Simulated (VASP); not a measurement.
# BeTlCl2 (C2/m) in VASP: reference runs

Reference runs on BeTlCl2: the cell as given.

Program: VASP 6.6.1. These are calculated values, not measurements. Logs are shortened: lines on timing, memory, paths and dates and some standing lists are left out, and cuts for length are marked.

## Step 1: Starting point

The structure is monoclinic, space group C2/m (No. 12). Conventional cell: a = 6.480 Å, b = 3.714 Å, c = 8.950 Å, α = 90.00°, β = 90.59°, γ = 90.00°. Be (site symmetry 2/m) is surrounded by 6 Cl at 2.41 to 2.43 Å. Tl (site symmetry 2/m) has 2 Cl at 3.56 Å and 6 Tl at 3.71 to 3.73 Å as nearest neighbours. Cl (site symmetry m) has 3 Be at 2.41 to 2.43 Å as nearest neighbours.

The cell was built by a generator and needn't be a form met in nature.

## Step 2: Single point, PBE

Contents of INCAR:

```
SYSTEM = BeTlCl2
PREC     = Accurate       ! precision mode
ENCUT    = 520            ! plane-wave cutoff, eV
EDIFF    = 1E-7           ! SCF threshold, eV
ISMEAR   = -1             ! smearing method
SIGMA    = 0.05           ! smearing width, eV
LREAL    = .FALSE.        ! projectors in reciprocal space
LASPH    = .TRUE.         ! aspherical terms in the spheres
NELM     = 80             ! most SCF steps
ALGO     = Normal         ! electronic algorithm
ISIF     = 2              ! what is computed and relaxed
LWAVE    = .FALSE.        ! write WAVECAR
LCHARG   = .FALSE.        ! write CHGCAR
GGA      = PE             ! functional
NBANDS   = 22             ! bands
```

Contents of KPOINTS:

```
regular mesh
0
G
  8 8 3
  0 0 0
```

Contents of POSCAR:

```
BeTlCl2
1.0
    3.2400178500     -1.8569568100      0.0000000000
    3.2400178500      1.8569568100      0.0000000000
   -0.0917224900      0.0000000000      8.9499850500
Be Tl Cl
1 1 2
Direct
    0.0000000000      0.0000000000      0.0000000000
    0.5000000000      0.5000000000      0.5000000000
    0.3323970100      0.3323970100      0.8771359900
    0.6676029900      0.6676029900      0.1228640100
```

Potentials or basis: VASP PAW PBE potentials, release 64 (Be, Tl_d, Cl).

Run with:

```console
$ cat potpaw_PBE.64/Be/POTCAR potpaw_PBE.64/Tl_d/POTCAR potpaw_PBE.64/Cl/POTCAR > POTCAR
$ mpirun -np 1 vasp_std > vasp.out
```

OUTCAR:

```text
SYSTEM = BeTlCl2
   PREC = Accurate
   ENCUT = 520
   EDIFF = 1E-7
   ISMEAR = -1
   LREAL = .FALSE.
   LASPH = .TRUE.
   NELM = 80
   ISIF = 2
   GGA = PE

 ion  position               nearest neighbor table
   1  0.000  0.000  0.000-   4 2.41   4 2.41   3 2.41   3 2.41   3 2.43   4 2.43
   2  0.500  0.500  0.500-
   3  0.332  0.332  0.877-   1 2.41   1 2.41   1 2.43
   4  0.668  0.668  0.123-   1 2.41   1 2.41   1 2.43

  LATTYP: Found a base centered monoclinic cell.
 ALAT       =     6.4800357000
 B/A-ratio  =     0.5731316604
 C/A-ratio  =     1.3812354520
 COS(beta)  =    -0.0102478019

  Lattice vectors:

 A1 = (   3.2400178500,  -1.8569568100,   0.0000000000)
 A2 = (   3.2400178500,   1.8569568100,   0.0000000000)
 A3 = (  -0.0917224900,   0.0000000000,   8.9499850500)

Analysis of symmetry for initial positions (statically):
=====================================================================
 Subroutine PRICEL returns:
 Original cell was already a primitive cell.

 Routine SETGRP: Setting up the symmetry group for a
 base centered monoclinic supercell.

 Subroutine GETGRP returns: Found  4 space group operations
 (whereof  4 operations were pure point group operations)
 out of a pool of  4 trial point group operations.

The static configuration has the point symmetry C_2h.

Analysis of symmetry for dynamics (positions and initial velocities):
=====================================================================
 Subroutine PRICEL returns:
 Original cell was already a primitive cell.

 Routine SETGRP: Setting up the symmetry group for a
 base centered monoclinic supercell.

 Subroutine GETGRP returns: Found  4 space group operations
 (whereof  4 operations were pure point group operations)
 out of a pool of  4 trial point group operations.

The dynamic configuration has the point symmetry C_2h.

 Subroutine INISYM returns: Found  4 space group operations
 (whereof  4 operations are pure point group operations),
 and found     1 'primitive' translations

----------------------------------------------------------------------------------------

                                     Primitive cell

  volume of cell :     107.6965

  direct lattice vectors                    reciprocal lattice vectors
     3.240017850 -1.856956810  0.000000000     0.154320137 -0.269257743  0.001581525
     3.240017850  1.856956810  0.000000000     0.154320137  0.269257743  0.001581525
    -0.091722490  0.000000000  8.949985050     0.000000000  0.000000000  0.111732030

  length of vectors
     3.734434932  3.734434932  8.950455039     0.310349703  0.310349703  0.111732030

  position of ions in fractional coordinates (direct lattice)
     0.000000000  0.000000000  0.000000000
     0.500000000  0.500000000  0.500000000
     0.332397010  0.332397010  0.877135990
     0.667602990  0.667602990  0.122864010

  ion indices of the primitive-cell ions
   primitive index   ion index
                 1           1
                 2           2
                 3           3
                 4           4

----------------------------------------------------------------------------------------

 KPOINTS: regular mesh

Automatic generation of k-mesh.
 Grid dimensions read from file:
 generate k-points for:    8    8    3

 Generating k-lattice:

  Cartesian coordinates                     Fractional coordinates (reciprocal lattice)
     0.019290017 -0.033657218  0.000197691     0.125000000  0.000000000  0.000000000
     0.019290017  0.033657218  0.000197691     0.000000000  0.125000000  0.000000000
     0.000000000  0.000000000  0.037244010     0.000000000  0.000000000  0.333333333

  Length of vectors
     0.038793713  0.038793713  0.037244010

  Shift w.r.t. Gamma in fractional coordinates (k-lattice)
     0.000000000  0.000000000  0.000000000

 Subroutine IBZKPT returns following result:
 ===========================================

 Found     57 irreducible k-points:

 Following reciprocal coordinates:
            Coordinates               Weight
  0.000000  0.000000  0.000000      1.000000
  0.125000  0.000000  0.000000      4.000000
  0.250000  0.000000  0.000000      4.000000
  0.375000  0.000000  0.000000      4.000000
  0.500000  0.000000  0.000000      2.000000
  0.125000  0.125000  0.000000      2.000000
[... 16 lines left out ...]
  0.125000  0.000000  0.333333      4.000000
  0.250000  0.000000  0.333333      4.000000
 [... further k-points ...]
   k-points           NKPTS =     57   k-points in BZ     NKDIM =     57   number of bands    NBANDS=     22
   number of dos      NEDOS =    301   number of ions     NIONS =      4
   total plane-waves  NPLWV =  54880
   dimension x,y,z NGX =    28 NGY =   28 NGZ =   70
   dimension x,y,z NGXF=    56 NGYF=   56 NGZF=  140
   ions per type =               1   1   2
   NGX,Y,Z   is equivalent  to a cutoff of  12.46, 12.46, 13.00 a.u.
   NGXF,Y,Z  is equivalent  to a cutoff of  24.93, 24.93, 26.00 a.u.
 SYSTEM =  BeTlCl2
   PREC   = accura    normal or accurate (medium, high low for compatibility)
   ISTART =      0    job   : 0-new  1-cont  2-samecut
   ICHARG =      2    charge: 1-file 2-atom 10-const
   ISPIN  =      1    spin polarized calculation?
   LNONCOLLINEAR =      F non collinear calculations
   LSORBIT =      F    spin-orbit coupling
   LASPH  =      T    aspherical Exc in radial PAW
   ENCUT  =  520.0 eV  38.22 Ry    6.18 a.u.   6.94  6.94 16.64*2*pi/ulx,y,z
   NELM   =     80;   NELMIN=  2; NELMDL= -5     # of ELM steps
   EDIFF  = 0.1E-06   stopping-criterion for ELM
   LREAL  =      F    real-space projection
   EDIFFG = 0.1E-05   stopping-criterion for IOM
   NSW    =      0    number of steps for IOM
   IBRION =     -1    ionic relax: 0-MD 1-quasi-New 2-CG
   NFREE  =      0    steps in history (QN), initial steepest desc. (CG)
   ISIF   =      2    stress and relaxation
   ISYM   =      2    0-nonsym 1-usesym 2-fastsym
   POTIM  = 0.5000    time-step for ionic-motion
   TEBEG  =    0.0;   TEEND  =   0.0 temperature during run
   PSTRESS=    0.0 pullay stress
   NELECT =      29.0000    total number of electrons
   NUPDOWN=      -1.0000    fix difference up-down
   EMIN   =  10.00;   EMAX   =-10.00  energy-range for DOS
   EFERMI =   0.00;   METHOD = LEGACY
   ISMEAR =    -1;   SIGMA  =   0.05  broadening in eV -4-tet -1-fermi 0-gaus
   EFERMI_NEDOS =   21; number of points for ismear=-14 and -15
   IALGO  =     38    algorithm
   IMIX   =      4    mixing-type and parameters
     AMIX     =   0.40;   BMIX     =  1.00
     AMIX_MAG =   1.60;   BMIX_MAG =  1.00
  volume/ion in A,a.u.               =      26.92       181.69
  Fermi-wavevector in a.u.,A,eV,Ry     =   1.057159  1.997741 15.205670  1.117585
  Thomas-Fermi vector in A             =   2.192422
   LORBIT       =      0    0 simple, 1 ext, 2 COOP (PROOUT), +10 PAW based schemes
   GGA     = PE    functional components
   LHFCALC =     F    Hartree Fock is set to
   AEXX    =    0.0000 exact exchange contribution
   IVDW    =     0    specifies the selected vdW correction
   LEPSILON=     F    determine dielectric tensor
   LRPA    =     F    only Hartree local field effects (RPA)
 non-spin polarized calculation
  energy-cutoff  :      520.00
  volume of cell :      107.70
 maximum number of plane-waves:      2921
   NGX = 13   NGY = 13   NGZ = 33

 number of electron      28.9999999 magnetization

 Free energy of the ion-electron system (eV)
  ---------------------------------------------------
  ext. energy  EPLUGINS =         0.00000000
  ---------------------------------------------------
  free energy    TOTEN  =       -11.86393504 eV

  energy without entropy =      -11.85590151  energy(sigma->0) =      -11.85991827

 E-fermi :   4.2693     XC(G=0):  -8.2662

 val. band max:        4.2663868397   @ k =  -0.2500   0.2500   0.0000
 cond. band min:       4.3089945617   @ k =  -0.2500   0.2500   0.3333
 fundamental gap:      0.0426077220
 Fermi energy:         4.2692626070

 k-point     1 :       0.0000    0.0000    0.0000
  band No.  band energies     occupation
      1     -14.5393      2.00000
      2     -13.2515      2.00000
      3      -7.6062      2.00000
      4      -7.4110      2.00000
      5      -7.4014      2.00000
      6      -7.3872      2.00000
[... 14 lines left out ...]
     21      11.2020      0.00000
     22      11.2350      0.00000

 k-point     2 :       0.1250    0.0000    0.0000
  band No.  band energies     occupation
      1     -14.4554      2.00000
      2     -13.2352      2.00000
      3      -7.5845      2.00000
      4      -7.4108      2.00000
      5      -7.4027      2.00000
      6      -7.3885      2.00000
[... 14 lines left out ...]
     21      10.4104      0.00000
     22      11.0049      0.00000

 k-point     3 :       0.2500    0.0000    0.0000
  band No.  band energies     occupation
      1     -14.2274      2.00000
      2     -13.2141      2.00000
      3      -7.5522      2.00000
      4      -7.4513      2.00000
      5      -7.4117      2.00000
      6      -7.4001      2.00000
[... 14 lines left out ...]
     21       9.5635      0.00000
     22      10.4119      0.00000

 k-point     4 :       0.3750    0.0000    0.0000
  band No.  band energies     occupation
      1     -13.9350      2.00000
      2     -13.2468      2.00000
      3      -7.5543      2.00000
      4      -7.4997      2.00000
      5      -7.4122      2.00000
      6      -7.3833      2.00000
[... 14 lines left out ...]
     21       9.0195      0.00000
     22       9.8962      0.00000

 k-point     5 :       0.5000    0.0000    0.0000
  band No.  band energies     occupation
      1     -13.7657      2.00000
      2     -13.3055      2.00000
      3      -7.5621      2.00000
      4      -7.5194      2.00000
      5      -7.4167      2.00000
      6      -7.3667      2.00000
[... 14 lines left out ...]
     21       8.8085      0.00000
     22      10.1956      0.00000

 k-point     6 :       0.1250    0.1250    0.0000
  band No.  band energies     occupation
      1     -14.4561      2.00000
      2     -13.2369      2.00000
      3      -7.5844      2.00000
      4      -7.4175      2.00000
      5      -7.4075      2.00000
      6      -7.3830      2.00000
[... 14 lines left out ...]
     21      10.6325      0.00000
     22      10.8761      0.00000

 k-point     7 :       0.2500    0.1250    0.0000
  band No.  band energies     occupation
      1     -14.3001      2.00000
      2     -13.2197      2.00000
      3      -7.5505      2.00000
      4      -7.4383      2.00000
      5      -7.4227      2.00000
      6      -7.3951      2.00000
[... 324 lines left out ...]
      6      -7.3511      2.00000
[... 14 lines left out ...]
     21       9.1194      0.00000
     22       9.9287      0.00000

 k-point    21 :       0.5000    0.5000    0.0000
  band No.  band energies     occupation
      1     -13.7672      2.00000
      2     -13.3229      2.00000
      3      -7.5604      2.00000
      4      -7.5230      2.00000
      5      -7.4086      2.00000
      6      -7.3720      2.00000
[... 14 lines left out ...]
     21       9.1233      0.00000
     22       9.7469      0.00000

 k-point    22 :       0.0000    0.0000    0.3333
  band No.  band energies     occupation
      1     -14.5387      2.00000
      2     -13.2528      2.00000
      3      -7.6045      2.00000
      4      -7.4110      2.00000
      5      -7.4013      2.00000
      6      -7.3868      2.00000
[... 14 lines left out ...]
     21      10.9451      0.00000
     22      11.0866      0.00000

 k-point    23 :       0.1250    0.0000    0.3333
  band No.  band energies     occupation
      1     -14.4548      2.00000
      2     -13.2363      2.00000
      3      -7.5831      2.00000
      4      -7.4108      2.00000
      5      -7.4026      2.00000
      6      -7.3884      2.00000
[... 14 lines left out ...]
     21      10.4644      0.00000
     22      10.8910      0.00000

 k-point    24 :       0.2500    0.0000    0.3333
  band No.  band energies     occupation
      1     -14.2269      2.00000
      2     -13.2149      2.00000
      3      -7.5517      2.00000
      4      -7.4514      2.00000
      5      -7.4115      2.00000
      6      -7.4000      2.00000
[... 14 lines left out ...]
     21       9.8920      0.00000
     22       9.9894      0.00000

 [... further k-points ...]
[... 5 lines left out ...]
  --------------------------------------------------------------------------------------
  -------------------------------------------------------------------------------------
  Total       -4.4522667     -4.6488458      1.4584816      0.0000000      0.0000000     -0.0057797
  in kB      -66.2354115    -69.1598776     21.6975165      0.0000000      0.0000000     -0.0859841
  external PRESSURE =     -37.8992575 kB  Pullay stress =       0.0000000 kB

 VOLUME and BASIS-vectors are now :
 -----------------------------------------------------------------------------
  energy-cutoff  :      520.00
  volume of cell :      107.70
      direct lattice vectors                 reciprocal lattice vectors
     3.240017850 -1.856956810  0.000000000     0.154320137 -0.269257743  0.001581525
     3.240017850  1.856956810  0.000000000     0.154320137  0.269257743  0.001581525
    -0.091722490  0.000000000  8.949985050     0.000000000  0.000000000  0.111732030

 POSITION                                       TOTAL-FORCE (eV/Angst)
 -----------------------------------------------------------------------------------
      0.00000      0.00000      0.00000         0.000000      0.000000      0.000000
      3.19416      0.00000      4.47499        -0.000000      0.000000      0.000000
      2.07349      0.00000      7.85035         0.053760      0.000000     -0.435170
      4.31482      0.00000      1.09963        -0.053760      0.000000      0.435170
 -----------------------------------------------------------------------------------
    total drift:                                0.000000     -0.000000      0.000000

  FREE ENERGIE OF THE ION-ELECTRON SYSTEM (eV)
  ---------------------------------------------------
  free  energy   TOTEN  =       -11.8639350365 eV

  energy  without entropy=      -11.8559015101  energy(sigma->0) =      -11.85991827
```

It took 1.8 min on 1 thread of Intel Xeon Platinum 8375C at 2.90GHz (Ice Lake), shared host; peak memory 0.3 GiB.

What came out:

* Free energy: -11.8639 eV
* Pressure: -3.8 GPa
* Largest force: 0.438 eV/Å
* Band gap on the k mesh: none (metal or under the smearing width)

Forces on the atoms (eV/Å):
```
Be   0.000  0.000  0.000
Tl   0.000  0.000  0.000
Cl   0.054  0.000 -0.435
Cl  -0.054  0.000  0.435
```

Stress tensor (GPa, compression positive):
```
-6.62  0.00 -0.01
 0.00 -6.92  0.00
-0.01  0.00  2.17
```

Caveat: this functional lacks dispersion, which binds the layers, so the pressure and a relaxed spacing across them are unreliable; an odd number of electrons without spin polarisation forces a metal; a magnetic or distorted state may lie lower. Spin-orbit coupling is left out, which matters for the levels of Tl.
